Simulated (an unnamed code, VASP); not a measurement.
# SnSeS (1T-SnSSe 3 layers, AA): VASP beside the unnamed code, part 2 of 2

Wanted: the spread between two codes on one cell, functional and k mesh. Of the first pair: The structure shown is the start of the unnamed-code relaxation below; VASP solves that cell, so the two are compared at the walk's first step.

VASP 6.6.1 and the unnamed code.

So far: Starting point; the unnamed code: relaxation, PBE with D3(BJ).

## 3. VASP: single point, PBE with D3(BJ), start cell, pair 1

Level of this step: PBE with D3(BJ); plane waves and PAW (Se, Sn_d, S) (VASP).

The same cell, functional, mesh and smearing now go to VASP, with its own data sets.

Lines of VASP's logs that name or quote its potential files are left out.

File INCAR:

```
SYSTEM = SnSeS
PREC = Accurate
ENCUT = 400
EDIFF = 1E-06
NELM = 120
ISMEAR = -1
SIGMA = 0.05
LREAL = .FALSE.
ALGO = Normal
GGA = PE
IVDW = 12
NBANDS = 48
LORBIT = 11
LWAVE = .FALSE.
LCHARG = .FALSE.
ISIF = 2
LDIPOL = .TRUE.
IDIPOL = 3
DIPOL = 0.5 0.5 0.501
LVHAR = .TRUE.
LASPH = .TRUE.
GGA_COMPAT = .FALSE.
EFERMI = MIDGAP
NELMDL = -8
KPAR = 2
```

File POSCAR:

```
SnSeS
1.0
    3.7850000000      0.0000000000      0.0000000000
   -1.8925000000      3.2779060000      0.0000000000
    0.0000000000      0.0000000000     55.4436130000
Se Sn S
3 3 3
Direct
    0.6666666158      0.3333332316      0.3895850005
    0.6666666158      0.3333332316      0.4815319485
    0.6666666158      0.3333332316      0.5734788965
    0.0000000000      0.0000000000      0.4103889117
    0.0000000000      0.0000000000      0.5023358597
    0.0000000000      0.0000000000      0.5942828077
    0.3333333842      0.6666667684      0.4265211035
    0.3333333842      0.6666667684      0.5184680515
    0.3333333842      0.6666667684      0.6104149995
```

File KPOINTS:

```
Automatic mesh
0
Gamma
12 12 1
0 0 0
```

The projector-augmented-wave data sets are Se, Sn_d and S (PBE family, release 64).

On the command line:

```sh
$ mpirun -np 2 vasp_std
```

Numbers of over 12 decimals in the logs are rounded to 6 here.

The program printed:

```text
[banner, memory and clock lines left out]
running    2 mpi-ranks, on    1 nodes
 distrk:  each k-point on    1 cores,    2 groups
 distr:  one band on    1 cores,    1 groups

 POSCAR found type information on POSCAR SeSnS
 POSCAR found :  3 types and       9 ions
 LDA part: xc-table for (Slater+PW92), standard interpolation
|                                                                             |
|           W    W    AA    RRRRR   N    N  II  N    N   GGGG   !!!           |
|           W    W   A  A   R    R  NN   N  II  NN   N  G    G  !!!           |
|           W    W  A    A  R    R  N N  N  II  N N  N  G       !!!           |
|           W WW W  AAAAAA  RRRRR   N  N N  II  N  N N  G  GGG   !            |
|           WW  WW  A    A  R   R   N   NN  II  N   NN  G    G                |
|           W    W  A    A  R    R  N    N  II  N    N   GGGG   !!!           |
|                                                                             |
|     One of the lattice vectors is very long (>50 A), but AMIN is rather     |
|     large. This can spoil convergence since charge sloshing might occur     |
|     along the long lattice vector. If problems with convergence are         |
|     observed, try to decrease AMIN to a smaller value (e.g. 0.01).          |
|     Note: This warning only applies if the self-consistency cycle is        |
|     used.                                                                   |
|                                                                             |

 POSCAR, INCAR and KPOINTS ok, starting setup
 FFT: planning ... GRIDC
 FFT: planning ... GRID_SOFT
 FFT: planning ... GRID
 WAVECAR not read
 entering main loop
       N       E                     dE             d eps       ncg     rms          rms(c)
DAV:   1     0.667008802533E+03    0.66701E+03   -0.29907E+04  2160   0.114E+03
DAV:   2     0.614367651803E+02   -0.60557E+03   -0.59178E+03  2344   0.287E+02
DAV:   3    -0.267928033842E+02   -0.88230E+02   -0.86777E+02  2192   0.138E+02
DAV:   4    -0.310257030263E+02   -0.42329E+01   -0.42153E+01  2408   0.338E+01
DAV:   5    -0.311403429149E+02   -0.11464E+00   -0.11459E+00  2536   0.513E+00
DAV:   6    -0.311444320344E+02   -0.40891E-02   -0.40887E-02  2720   0.921E-01
DAV:   7    -0.311445636368E+02   -0.13160E-03   -0.13159E-03  2736   0.143E-01
DAV:   8    -0.311445680583E+02   -0.44215E-05   -0.44216E-05  2696   0.237E-02    0.195E+01
DAV:   9    -0.293977735934E+02    0.17468E+01   -0.28548E+00  2656   0.145E+01    0.123E+01
DAV:  10    -0.292610676268E+02    0.13671E+00   -0.25554E+00  2648   0.817E+00    0.238E+00
DAV:  11    -0.291827347427E+02    0.78333E-01   -0.54113E-01  2384   0.596E+00    0.120E+00
DAV:  12    -0.291857254630E+02   -0.29907E-02   -0.32403E-02  2376   0.113E+00    0.513E-01
DAV:  13    -0.291852638849E+02    0.46158E-03   -0.25674E-03  2600   0.324E-01    0.344E-01
DAV:  14    -0.291854321739E+02   -0.16829E-03   -0.85648E-04  2184   0.147E-01    0.115E-01
[...]
DAV:  21    -0.291856601834E+02   -0.54913E-04   -0.24835E-06  1616   0.430E-03    0.450E-03
DAV:  22    -0.291856893054E+02   -0.29122E-04   -0.11692E-06  1528   0.308E-03    0.337E-03
DAV:  23    -0.291857046132E+02   -0.15308E-04   -0.33804E-07  1376   0.183E-03    0.835E-04
DAV:  24    -0.291857135851E+02   -0.89719E-05   -0.15912E-07  1368   0.147E-03    0.816E-04
DAV:  25    -0.291857185729E+02   -0.49878E-05   -0.12521E-07  1344   0.113E-03    0.249E-04
DAV:  26    -0.291857218388E+02   -0.32659E-05   -0.48227E-08  1352   0.106E-03    0.233E-04
DAV:  27    -0.291857233144E+02   -0.14756E-05   -0.27177E-08  1328   0.538E-04    0.145E-04
DAV:  28    -0.291857242286E+02   -0.91420E-06   -0.13718E-08  1328   0.424E-04
   1 F= -.32291715E+02 E0= -.32291707E+02  d E =-.150336E-04
```

Parts of OUTCAR (step 3):

```text
ion  position               nearest neighbor table
   1  0.667  0.333  0.390-   4 2.47   4 2.47   4 2.47
   2  0.667  0.333  0.482-   5 2.47   5 2.47   5 2.47
   3  0.667  0.333  0.573-   6 2.47   6 2.47   6 2.47
   4  0.000  0.000  0.410-   7 2.36   7 2.36   7 2.36   1 2.47   1 2.47   1 2.47
   5  0.000  0.000  0.502-   8 2.36   8 2.36   8 2.36   2 2.47   2 2.47   2 2.47
   6  0.000  0.000  0.594-   9 2.36   9 2.36   9 2.36   3 2.47   3 2.47   3 2.47
   7  0.333  0.667  0.427-   4 2.36   4 2.36   4 2.36
   8  0.333  0.667  0.518-   5 2.36   5 2.36   5 2.36
   9  0.333  0.667  0.610-   6 2.36   6 2.36   6 2.36

  LATTYP: Found a hexagonal cell.
 ALAT       =     3.7850000000
 C/A-ratio  =    14.6482464993

 Subroutine GETGRP returns: Found  6 space group operations
 (whereof  6 operations were pure point group operations)

The static configuration has the point symmetry C_3v.

 Found     19 irreducible k-points:

   k-points           NKPTS =     19   k-points in BZ     NKDIM =     19   number of bands    NBANDS=     48

   dimension x,y,z NGX =    28 NGY =   28 NGZ =  378
   dimension x,y,z NGXF=    56 NGYF=   56 NGZF=  756

   ENCUT  =  400.0 eV  29.40 Ry    5.42 a.u.   6.17  6.17 90.41*2*pi/ulx,y,z

   NELECT =      78.0000    total number of electrons

 k-points in reciprocal lattice and weights: Automatic mesh
   0.00000000  0.00000000  0.00000000       0.007
   0.08333333  0.00000000  0.00000000       0.042
   0.16666667  0.00000000  0.00000000       0.042
   0.25000000  0.00000000  0.00000000       0.042
   0.33333333  0.00000000  0.00000000       0.042
   0.41666667 -0.00000000  0.00000000       0.042
   0.50000000  0.00000000  0.00000000       0.021
   0.08333333  0.08333333  0.00000000       0.042
   0.16666667  0.08333333  0.00000000       0.083
[...]
0.33333333  0.25000000  0.00000000       0.083
   0.33333333  0.33333333  0.00000000       0.014

 dipolmoment           0.000000      0.000000     -0.029321 electrons x Angstroem

 average (electrostatic) potential at core
       1 -59.9004       2 -60.0439       3 -60.1660       4-109.4343       5-109.5668
       6-109.6908       7 -93.4812       8 -93.6087       9 -93.7304

 E-fermi :  -1.7944

 k-point     1 :       0.0000    0.0000    0.0000
  band No.  band energies     occupation
    ...
     35      -4.1221      2.00000
     36      -3.9720      2.00000
     37      -3.9720      2.00000
     38      -3.5479      2.00000
     39      -3.0340      2.00000
     40      -1.4541      0.00221
     41      -1.2376      0.00003
     42      -0.9814      0.00000
     43       0.3386      0.00000
     44       0.4941      0.00000
    ...

 k-point     2 :       0.0833    0.0000    0.0000
  band No.  band energies     occupation
    ...
     35      -3.8419      2.00000
     36      -3.6873      2.00000
     37      -3.5374      2.00000
     38      -3.0951      2.00000
     39      -2.6694      2.00000
     40      -0.9375      0.00000
     41      -0.7925      0.00000
     42      -0.6439      0.00000
     43       0.5136      0.00000
     44       0.6367      0.00000
    ...

 k-point     3 :       0.1667    0.0000    0.0000
  band No.  band energies     occupation
    ...
     35      -3.4472      2.00000
     36      -3.2873      2.00000
     37      -3.2206      2.00000
     38      -2.7547      2.00000
     39      -2.3495      1.99997
     40      -0.3987      0.00000
     41      -0.2681      0.00000
     42      -0.1106      0.00000
     43       0.7484      0.00000
     44       0.9262      0.00000
    ...

 Edisp (eV)   -3.10599

  Total      42.29156    42.29155    31.06507     0.00000    -0.00000     0.00000
  in kB      98.50321    98.50320    72.35508     0.00000    -0.00000     0.00000
  external pressure =       89.79 kB  Pullay stress =        0.00 kB

  energy-cutoff  :      400.00
  volume of cell :      687.88
      direct lattice vectors                 reciprocal lattice vectors
     3.785000000  0.000000000  0.000000000     0.264200793  0.152536406  0.000000000
    -1.892500000  3.277906000  0.000000000     0.000000000  0.305072812  0.000000000
     0.000000000  0.000000000 55.443613000     0.000000000  0.000000000  0.018036343

 POSITION                                       TOTAL-FORCE (eV/Angst)
 -----------------------------------------------------------------------------------
      1.89250      1.09263     21.60000         0.000000     -0.000000     -5.168766
      1.89250      1.09263     26.69787         0.000000     -0.000000     -5.131427
      1.89250      1.09263     31.79574         0.000000     -0.000000     -5.162771
      0.00000      0.00000     22.75344         0.000000     -0.000000      0.148841
      0.00000      0.00000     27.85132         0.000000     -0.000000      0.110800
      0.00000      0.00000     32.94919        -0.000000     -0.000000      0.051010
      0.00000      2.18527     23.64787        -0.000000     -0.000000      5.044728
      0.00000      2.18527     28.74574        -0.000000     -0.000000      5.017713
      0.00000      2.18527     33.84361         0.000000      0.000000      5.089872
 -----------------------------------------------------------------------------------
    total drift:                               -0.000001     -0.000147      0.002186

  FREE ENERGIE OF THE ION-ELECTRON SYSTEM (eV)
  ---------------------------------------------------
  free  energy   TOTEN  =       -32.2917146621 eV

  energy  without entropy=      -32.2916996285  energy(sigma->0) =      -32.29170715

 vacuum level on the upper side and lower side of the slab         3.114         3.541

 total charge
# of ion       s       p       d       tot
------------------------------------------
    1        1.478   2.510   0.052   4.040
    2        1.480   2.510   0.054   4.044
    3        1.480   2.511   0.053   4.044
    4        1.035   1.328  10.297  12.660
    5        1.035   1.330  10.297  12.662
    6        1.035   1.328  10.297  12.661
    7        1.360   2.500   0.000   3.860
    8        1.361   2.499   0.000   3.860
    9        1.359   2.500   0.000   3.860
--------------------------------------------------
tot         11.622  19.018  31.050  61.690

[... 3 further parts left out ...]
```

## 4. Comparison

Known differences besides the potentials themselves: the unnamed code cuts the interaction across the vacuum, VASP repeats the sheet with a dipole correction (LDIPOL); the data sets hold 108 valence electrons in the unnamed code (on its default PAW (the set named soft_2) files) and 78 in VASP; the cutoff is 420 eV in the unnamed code and 400 eV in VASP. Total energies have different zeros and are not compared.

Forces (eV/Å; atoms numbered as in POSCAR):

| atom | unnamed code x, y, z | VASP x, y, z |
| --- | --- | --- |
| Se1 | 0.000, 0.000, -5.151 | 0.000, 0.000, -5.169 |
| Se2 | 0.000, 0.000, -5.114 | 0.000, 0.000, -5.131 |
| Se3 | 0.000, 0.000, -5.145 | 0.000, 0.000, -5.163 |
| Sn4 | 0.000, 0.000, 0.126 | 0.000, 0.000, 0.149 |
| Sn5 | 0.000, 0.000, 0.091 | 0.000, 0.000, 0.111 |
| Sn6 | 0.000, 0.000, 0.026 | 0.000, 0.000, 0.051 |
| S7 | 0.000, 0.000, 5.050 | 0.000, 0.000, 5.045 |
| S8 | 0.000, 0.000, 5.023 | 0.000, 0.000, 5.018 |
| S9 | 0.000, 0.000, 5.095 | 0.000, 0.000, 5.090 |

The forces differ by 9.8 meV/Å r.m.s., which is 0.4 % of the r.m.s. force of 2.406 eV/Å (both taken over all components). Where the cell holds vacuum, a pressure given here is an average over it and none of the material.

## 5. The unnamed code: relaxation, PBE with D3(BJ)

This run makes the geometry at which the two programs are then compared.

The structure compared here is the end of the unnamed-code relaxation.

This is the run of step 2 again, met here at its other cell.

## 6. VASP: single point, PBE with D3(BJ), relaxed cell, pair 2

The same cell, functional, mesh and smearing now go to VASP, with its own data sets.

INCAR is that of step 3.

File POSCAR:

```
SnSeS
1.0
    3.7513690440      0.0000000000      0.0000000000
   -1.8756845220      3.2487808911      0.0000000000
    0.0000000000      0.0000000000     55.4436130596
Se Sn S
3 3 3
Direct
    0.6666666667      0.3333333333      0.3659146565
    0.6666666667      0.3333333333      0.4725966877
    0.6666666667      0.3333333333      0.5791953095
    0.0000000000      0.0000000000      0.3950863208
    0.0000000000      0.0000000000      0.5017091373
    0.0000000000      0.0000000000      0.6083398572
    0.3333333333      0.6666666667      0.4214353634
    0.3333333333      0.6666666667      0.5280438703
    0.3333333333      0.6666666667      0.6346863666
```

KPOINTS is that of step 3.

On the command line:

```sh
$ mpirun -np 2 vasp_std
```

The program printed:

```text
[banner, memory and clock lines left out]
running    2 mpi-ranks, on    1 nodes
[...]
LDA part: xc-table for (Slater+PW92), standard interpolation
 [... a notice as in an earlier step ...]

 POSCAR, INCAR and KPOINTS ok, starting setup
[...]
entering main loop
       N       E                     dE             d eps       ncg     rms          rms(c)
DAV:   1     0.630683654041E+03    0.63068E+03   -0.29506E+04  2160   0.115E+03
DAV:   2     0.469309050478E+02   -0.58375E+03   -0.57109E+03  2296   0.286E+02
DAV:   3    -0.345804207451E+02   -0.81511E+02   -0.80747E+02  2184   0.131E+02
DAV:   4    -0.384124096813E+02   -0.38320E+01   -0.38091E+01  2376   0.322E+01
[...]
DAV:  27    -0.373635848390E+02   -0.13934E-05   -0.20606E-08  1352   0.670E-04    0.530E-04
DAV:  28    -0.373635871456E+02   -0.23066E-05   -0.24596E-08  1384   0.658E-04    0.359E-04
DAV:  29    -0.373635880920E+02   -0.94640E-06   -0.12503E-08  1336   0.471E-04
   1 F= -.40154396E+02 E0= -.40154345E+02  d E =-.101429E-03
```

From OUTCAR (step 6):

```text
 Edisp (eV)   -2.79081

  Total      -0.06555    -0.06555    -0.01172     0.00000    -0.00000     0.00000
  in kB      -0.15542    -0.15542    -0.02779     0.00000    -0.00000     0.00000
  external pressure =       -0.11 kB  Pullay stress =        0.00 kB

 POSITION                                       TOTAL-FORCE (eV/Angst)
 -----------------------------------------------------------------------------------
      1.87568      1.08293     20.28763         0.000000      0.000000     -0.011611
      1.87568      1.08293     26.20247         0.000000     -0.000000     -0.011802
      1.87568      1.08293     32.11268         0.000000      0.000000     -0.011236
      0.00000      0.00000     21.90501         0.000000      0.000000      0.010305
      0.00000      0.00000     27.81657         0.000000      0.000000      0.015305
      0.00000      0.00000     33.72856        -0.000000      0.000000      0.010833
     -0.00000      2.16585     23.36590         0.000000      0.000000     -0.001471
     -0.00000      2.16585     29.27666        -0.000000      0.000000     -0.000668
     -0.00000      2.16585     35.18931         0.000000      0.000000      0.000346
 -----------------------------------------------------------------------------------
    total drift:                               -0.000001     -0.000001     -0.001593

  FREE ENERGIE OF THE ION-ELECTRON SYSTEM (eV)
  ---------------------------------------------------
  free  energy   TOTEN  =       -40.1543957514 eV

  energy  without entropy=      -40.1542943219  energy(sigma->0) =      -40.15434504

[... 1 part as in an earlier step ...]

[... 2 further parts left out ...]
[key lines of the parts left out:]
E-fermi :  -2.2399
```

## 7. Side by side

What differs besides the data sets and the points named for the pairs above, as far as they apply: the data sets hold 108 valence electrons in the unnamed code (on its default PAW (the set named soft_2) files) and 78 in VASP. Total energies have different zeros and are not compared.

The two programs side by side:

| quantity | unnamed code | VASP | difference |
| --- | --- | --- | --- |
| gap on the k mesh (eV) | 0.639 | 0.659 | -0.020 |

The largest component of a force difference here is 15 meV/Å. A gap on the mesh is an upper bound, since the band edges may lie between its points. Where the cell holds vacuum, a pressure given here is an average over it and none of the material.

## 8. Outcome

| Property | Result |
| --- | --- |
| r.m.s. force difference (single point, PBE with D3(BJ), start cell, pair 1) | 0.41 % of the r.m.s. force |
| difference in gap on the k mesh (single point, PBE with D3(BJ), relaxed cell, pair 2) | -0.020 eV |

In words: The difference in gap on the k mesh is -0.020 eV (single point, PBE with D3(BJ), relaxed cell, pair 2), within the 0.08 eV picked in this series as the mark of a large difference. The data sets hold unlike numbers of valence electrons (108 in the unnamed code and 78 in VASP), so part of the differences may come from the potentials. How closely two codes agree says nothing of how well the functional describes the real material.

[Lines on the potential files, build, host, timing and source positions are cut from VASP's logs without a mark.]

[Logs are printed without paths, hosts, clocks, repeated set-up lines and the standing remarks that a program may print on its own settings, such as how far it seeks lower states.]

[Hosts, paths, dates, database ids (printed as entryN), source tags and the programs' standing remarks are cut or masked in the printed files.]

[VASP runs that did not converge can be left out without a line of their own.]
